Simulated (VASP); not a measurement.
## NiPt: structure and properties in VASP

Aim: relax NiPt, then compute properties on the relaxed cell. The steps: magnetic order: ferromagnetic, magnetic order: antiferromagnetic, q = (0, 0, 1/2), magnetic order: antiferromagnetic, q = (1/2, 1/2, 1/2), magnetic order: antiferromagnetic, q = (1/2, 1/2, 0), the orders side by side, relaxing cell and atoms (PBEsol), second relaxation, single point with fields (PBEsol), bands along the symmetry lines (PBEsol), density of states (PBEsol), band structure (PBEsol + SOC), volume scan with PBEsol and fit for PBEsol. Left out of this account: 1 further run (relaxation: it shows nothing beyond the runs told). The start is a computed cell from the Materials Project.

Method: PBEsol, spin-polarised from a ferromagnetic start (one magnetic atom a cell); plane waves and PAW (Ni, Pt), in the first sound run; inputs show where later runs differ, in VASP 6.6.1.

**1. The structure**

It takes space group P4/mmm (No. 123, tetragonal). Conventional cell: a = 2.710 Å, b = 2.710 Å, c = 3.578 Å, α = 90.00°, β = 90.00°, γ = 90.00°. Ni has 8 Pt at 2.62 Å and 4 Ni at 2.71 Å nearest. Nearest to Pt lie 8 Ni at 2.62 Å and 4 Pt at 2.71 Å. Farther neighbours are not listed.

As a file:

```cif
data_structure
_symmetry_space_group_name_H-M 'P 1'
_symmetry_Int_Tables_number 1
_cell_length_a 2.7099
_cell_length_b 2.7099
_cell_length_c 3.5783
_cell_angle_alpha 90.000
_cell_angle_beta 90.000
_cell_angle_gamma 90.000
_cell_volume 26.28
loop_
_atom_site_label
_atom_site_type_symbol
_atom_site_fract_x
_atom_site_fract_y
_atom_site_fract_z
_atom_site_occupancy
Ni1 Ni 0.50000 0.50000 0.50000 1
Pt2 Pt 0.00000 0.00000 0.00000 1
```

**2. Magnetic order: ferromagnetic**

The properties of a magnet depend on its order, so a few collinear patterns are compared first on the cell as listed, beginning with all moments parallel. PBEsol restores the gradient expansion of exchange and is tuned for the cells of solids.

INCAR reads:

```
SYSTEM = NiPt
PREC = Accurate
ENCUT = 400
EDIFF = 1E-06
NELM = 100
ISMEAR = 1
SIGMA = 0.2
LREAL = .FALSE.
ALGO = Normal
GGA = PS
NBANDS = 18
ISPIN = 2
MAGMOM = 1 0
LASPH = .TRUE.
LMAXMIX = 4
LORBIT = 11
LWAVE = .FALSE.
LCHARG = .FALSE.
KPAR = 4
ISIF = 2
```

POSCAR reads:

```
NiPt
1.0
    2.7099397941      0.0000000000      0.0000000000
    0.0000000000      2.7099397941      0.0000000000
    0.0000000000      0.0000000000      3.5783200000
Ni Pt
1 1
Direct
    0.5000000000      0.5000000000      0.5000000000
    0.0000000000      0.0000000000      0.0000000000
```

KPOINTS reads:

```
Automatic mesh
0
Gamma
8 8 6
0 0 0
```

PAW data sets: Ni and Pt (PBE family, release 64).

On the command line:

```
> mpirun -np 4 vasp_std
```

The log of the run:

```text
[banner, memory and clock lines left out]
running    4 mpi-ranks, on    1 nodes
 distrk:  each k-point on    1 cores,    4 groups
 distr:  one band on    1 cores,    1 groups

 POSCAR found type information on POSCAR NiPt
 POSCAR found :  2 types and       2 ions
|                                                                             |
|               ----> ADVICE to this user running VASP <----                  |
|                                                                             |
|     You enforced a specific xc type in the INCAR file but a different       |
|     [... a line on the potential file left out ...]
|     I HOPE YOU KNOW WHAT YOU ARE DOING!                                     |
|                                                                             |

 LDA part: xc-table for (Slater+PW92), standard interpolation
 POSCAR, INCAR and KPOINTS ok, starting setup
 FFT: planning ... GRIDC
 FFT: planning ... GRID_SOFT
 FFT: planning ... GRID
 WAVECAR not read
 entering main loop
       N       E                     dE             d eps       ncg     rms          rms(c)
DAV:   1     0.847453004284E+02    0.84745E+02   -0.78517E+03  4592   0.105E+03
DAV:   2    -0.116347628014E+02   -0.96380E+02   -0.89149E+02  4414   0.225E+02
DAV:   3    -0.148584402889E+02   -0.32237E+01   -0.31494E+01  4928   0.481E+01
DAV:   4    -0.148960435192E+02   -0.37603E-01   -0.37569E-01  4896   0.455E+00
DAV:   5    -0.148969770942E+02   -0.93357E-03   -0.93351E-03  4810   0.786E-01    0.173E+01
DAV:   6    -0.168201345198E+02   -0.19232E+01   -0.15694E+01  4666   0.925E+01    0.213E+01
DAV:   7    -0.133089119856E+02    0.35112E+01   -0.69181E+00  5346   0.781E+01    0.600E+00
DAV:   8    -0.132771241875E+02    0.31788E-01   -0.29200E-01  5144   0.557E+00    0.245E+00
DAV:   9    -0.132624184186E+02    0.14706E-01   -0.22886E-02  6216   0.309E+00    0.733E-01
DAV:  10    -0.132615030131E+02    0.91541E-03   -0.28683E-03  5328   0.773E-01    0.244E-01
DAV:  11    -0.132614123722E+02    0.90641E-04   -0.43862E-04  5700   0.416E-01    0.151E-01
DAV:  12    -0.132613537562E+02    0.58616E-04   -0.15593E-04  5988   0.301E-01    0.612E-02
DAV:  13    -0.132613534809E+02    0.27527E-06   -0.10908E-05  5524   0.408E-02    0.247E-02
DAV:  14    -0.132613530683E+02    0.41263E-06   -0.22805E-06  3126   0.378E-02
   1 F= -.13261353E+02 E0= -.13261005E+02  d E =-.104323E-02  mag=     1.1487
```

Run time: 5.8 s. Hardware: 4 MPI ranks of Intel Xeon 6975P-C (Granite Rapids), shared host; peak memory 0.56 GiB.

The logs omit lines about the potential files and the build; timing stands in the text.

From OUTCAR (step 2):

```text
ion  position               nearest neighbor table
   1  0.500  0.500  0.500-   2 2.62   2 2.62   2 2.62   2 2.62   2 2.62   2 2.62   2 2.62   2 2.62

  LATTYP: Found a simple tetragonal cell.
 ALAT       =     2.7099397941
 C/A-ratio  =     1.3204426193

 Subroutine GETGRP returns: Found 16 space group operations
 (whereof 16 operations were pure point group operations)

The static configuration has the point symmetry D_4h.

 Found     60 irreducible k-points:

   k-points           NKPTS =     60   k-points in BZ     NKDIM =     60   number of bands    NBANDS=     18

   dimension x,y,z NGX =    18 NGY =   18 NGZ =   24
   dimension x,y,z NGXF=    36 NGYF=   36 NGZF=   48

   ENCUT  =  400.0 eV  29.40 Ry    5.42 a.u.   4.42  4.42  5.84*2*pi/ulx,y,z

   NELECT =      20.0000    total number of electrons

 k-points in reciprocal lattice and weights: Automatic mesh
   0.00000000  0.00000000  0.00000000       0.003
   0.12500000  0.00000000  0.00000000       0.010
   0.25000000  0.00000000  0.00000000       0.010
   0.37500000  0.00000000  0.00000000       0.010
   0.50000000  0.00000000  0.00000000       0.005
   0.12500000  0.12500000  0.00000000       0.010
   0.25000000  0.12500000  0.00000000       0.021
   0.37500000  0.12500000  0.00000000       0.021
   0.50000000  0.12500000  0.00000000       0.010
[...]
0.50000000  0.37500000  0.50000000       0.010
   0.50000000  0.50000000  0.50000000       0.003

 average (electrostatic) potential at core
       1 -80.9487       2 -63.7724

 E-fermi :  10.0624

 spin component 1
 k-point     1 :       0.0000    0.0000    0.0000
  band No.  band energies     occupation
    ...
      7       8.3670      1.00000
      8       8.9300      1.00000
      9       9.8635      1.02453
     10       9.9442      0.91588
     11       9.9442      0.91588
     12      13.0732     -0.00000
     13      20.8928      0.00000
     14      21.7416      0.00000
     15      21.7416      0.00000
     16      28.1502      0.00000
    ...

 k-point     2 :       0.1250    0.0000    0.0000
  band No.  band energies     occupation
    ...
      7       8.2714      1.00000
      8       8.9135      1.00000
      9       9.0588      1.00000
     10       9.5191      1.00042
     11       9.8379      1.03361
     12      14.3893      0.00000
     13      19.3705      0.00000
     14      21.2243      0.00000
     15      22.4895      0.00000
     16      28.4263      0.00000
    ...

 k-point     3 :       0.2500    0.0000    0.0000
  band No.  band energies     occupation
    ...
      7       7.9856      1.00000
      8       8.0118      1.00000
      9       8.8322      1.00000
     10       9.0523      1.00000
     11       9.5309      1.00056
     12      16.2223      0.00000
     13      16.8002      0.00000
     14      21.0301      0.00000
     15      24.4145      0.00000
     16      26.4362      0.00000
    ...

 k-point     4 :       0.3750    0.0000    0.0000
  band No.  band energies     occupation
    ...
      7       7.6960      1.00000
      8       7.8772      1.00000
      9       8.3486      1.00000
     10       9.0658      1.00000
     11       9.6917      1.01247
     12      13.5784     -0.00000
     13      19.4625      0.00000
     14      20.9659      0.00000
     15      24.7518      0.00000
     16      26.0394      0.00000
    ...

 k-point     5 :       0.5000    0.0000    0.0000
  band No.  band energies     occupation
    ...
      6       7.4911      1.00000
      7       7.4977      1.00000
      8       8.2049      1.00000
      9       8.3248      1.00000
     10       8.6260      1.00000
     11      10.3071     -0.03546
     12      12.3632     -0.00000
     13      21.0341      0.00000
     14      21.3832      0.00000
     15      23.9844      0.00000
    ...

 k-point     6 :       0.1250    0.1250    0.0000
  band No.  band energies     occupation
    ...
      7       8.0965      1.00000
      8       8.3943      1.00000
      9       8.9225      1.00000
     10       9.2142      1.00000
     11       9.9207      0.96269
     12      15.3136      0.00000
     13      19.6806      0.00000
     14      20.1774      0.00000
     15      21.6958      0.00000
     16      28.9162      0.00000
    ...

  Total       -0.9681473     -0.9681473     -0.8938636      0.0000000      0.0000000      0.0000000
  in kB      -59.0273848    -59.0273848    -54.4983526      0.0000000      0.0000000      0.0000000
  external PRESSURE =     -57.5177074 kB  Pullay stress =       0.0000000 kB

  energy-cutoff  :      400.00
  volume of cell :       26.28
      direct lattice vectors                 reciprocal lattice vectors
     2.709939794  0.000000000  0.000000000     0.369011888  0.000000000  0.000000000
     0.000000000  2.709939794  0.000000000     0.000000000  0.369011888  0.000000000
     0.000000000  0.000000000  3.578320000     0.000000000  0.000000000  0.279460753

 POSITION                                       TOTAL-FORCE (eV/Angst)
 -----------------------------------------------------------------------------------
      1.35497      1.35497      1.78916         0.000000      0.000000      0.000000
      0.00000      0.00000      0.00000         0.000000      0.000000      0.000000
 -----------------------------------------------------------------------------------
    total drift:                                0.000000     -0.000000     -0.000000

  FREE ENERGIE OF THE ION-ELECTRON SYSTEM (eV)
  ---------------------------------------------------
  free  energy   TOTEN  =       -13.2613530683 eV

  energy  without entropy=      -13.2603098362  energy(sigma->0) =      -13.26100532

 total charge
# of ion       s       p       d       tot
------------------------------------------
    1        0.441   0.471   8.297   9.209
    2        0.695   0.643   8.035   9.372
--------------------------------------------------
tot          1.136   1.114  16.332  18.581

 magnetization (x)
# of ion       s       p       d       tot
------------------------------------------
    1       -0.002  -0.007   0.790   0.782
    2       -0.003  -0.018   0.392   0.370
--------------------------------------------------
tot         -0.005  -0.025   1.182   1.152

[... 6 further parts left out ...]
```

The k-mesh is coarse for a metal. The PAW data sets were made with PBE, which is usual practice but a small mismatch for other functionals. At this level the cell is under a tension of 5.8 GPa, so at these settings it is away from equilibrium.

This step gave:

```
SCF cycles                                        : 14
electrons                                         : 20
bands                                             : 18
irreducible k-points                              : 60
symmetry operations                               : 16
free energy (TOTEN)                               : -13.26 eV
energy at zero smearing                           : -13.26 eV
Fermi energy                                      : 10.06 eV
pressure                                          : -5.752 GPa
moment of the cell, from the last line of the log : 1.149 μB
metallic                                          : yes
```

Spin moment in the PAW sphere by atom:

```
atom  spin moment in the PAW sphere (μB)
 Ni1                               0.782
 Pt2                               0.370
```

The run ends ferromagnetic with a largest moment of 0.78 μB, and the mesh shows no gap.

(Continued in part 2 of 8.)

[Lines on the potential files, build, host, timing and source positions are cut from VASP's logs without a mark.]

[Logs are printed without paths, hosts, clocks, repeated set-up lines and the standing remarks that a program may print on its own settings, such as how far it seeks lower states.]

[Hosts, paths, dates, database ids (printed as entryN), source tags and the programs' standing remarks are cut or masked in the printed files.]

[A measured line is paired with the nearest computed mode of its activity, which favours agreement.]

[In band tables of VASP the shares of atoms and orbitals are scaled to a sum of 1 inside the atoms' spheres.]
